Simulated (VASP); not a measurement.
A convergence study with VASP on Au (fcc): one setting is varied, all else stays as given below, so the limit is that of these other settings. Each run relaxes cell and ions from the cell shown.

```xyz
1
Lattice="0.0000 2.0400 2.0400 2.0400 0.0000 2.0400 2.0400 2.0400 0.0000" Properties=species:S:1:pos:R:3 pbc="T T T"
Au     0.0000     0.0000     0.0000
```

These are PBE GGA, VASP's PBE PAW potentials (set 64) (plane waves; VASP) values and carry that method's errors. The tightest run used: 550 eV cut-off, 20×20×20 Γ-centred mesh, first-order Methfessel-Paxton smearing of 0.10 eV, potentials Au.

Task: The settings run are 2×2×2 mesh; 3×3×3 mesh; 4×4×4 mesh; 5×5×5 mesh; 6×6×6 mesh; 7×7×7 mesh; 8×8×8 mesh; 9×9×9 mesh; 10×10×10 mesh; 11×11×11 mesh; 12×12×12 mesh; 14×14×14 mesh; 15×15×15 mesh; 16×16×16 mesh; 17×17×17 mesh; 18×18×18 mesh; 19×19×19 mesh; 20×20×20 mesh. From which on does the relaxed volume stay within 0.1 Å³/atom of the tightest run?

Result: From 7×7×7 mesh on: it is off by 0.041 there and by no more than 0.1 in any finer run, while 6×6×6 mesh is off by 0.120.
| setting | relaxed volume (Å³/atom) | E (eV/atom) | irreducible k-points | difference judged (Å³/atom) |
|---|---|---|---|---|
| 2×2×2 mesh | 41.546 | -0.5045 | 3 | 23.603 |
| 3×3×3 mesh | 17.283 | -3.5813 | 4 | 0.661 |
| 4×4×4 mesh | 18.176 | -3.0203 | 8 | 0.232 |
| 5×5×5 mesh | 17.857 | -3.3253 | 10 | 0.087 |
| 6×6×6 mesh | 18.064 | -3.1524 | 16 | 0.120 |
| 7×7×7 mesh | 17.903 | -3.2713 | 20 | 0.041 |
| 8×8×8 mesh | 18.038 | -3.1850 | 29 | 0.094 |
| 9×9×9 mesh | 17.918 | -3.2439 | 35 | 0.026 |
| 10×10×10 mesh | 18.006 | -3.2012 | 47 | 0.063 |
| 11×11×11 mesh | 17.931 | -3.2286 | 56 | 0.012 |
| 12×12×12 mesh | 17.962 | -3.2112 | 72 | 0.018 |
| 14×14×14 mesh | 17.925 | -3.2173 | 104 | 0.019 |
| 15×15×15 mesh | 17.924 | -3.2185 | 120 | 0.019 |
| 16×16×16 mesh | 17.935 | -3.2199 | 145 | 0.008 |
| 17×17×17 mesh | 17.932 | -3.2182 | 165 | 0.011 |
| 18×18×18 mesh | 17.939 | -3.2209 | 195 | 0.005 |
| 19×19×19 mesh | 17.928 | -3.2175 | 220 | 0.016 |
| 20×20×20 mesh | 17.944 | -3.2208 | 256 | 0.000 |

The compound is Au in the fcc structure.
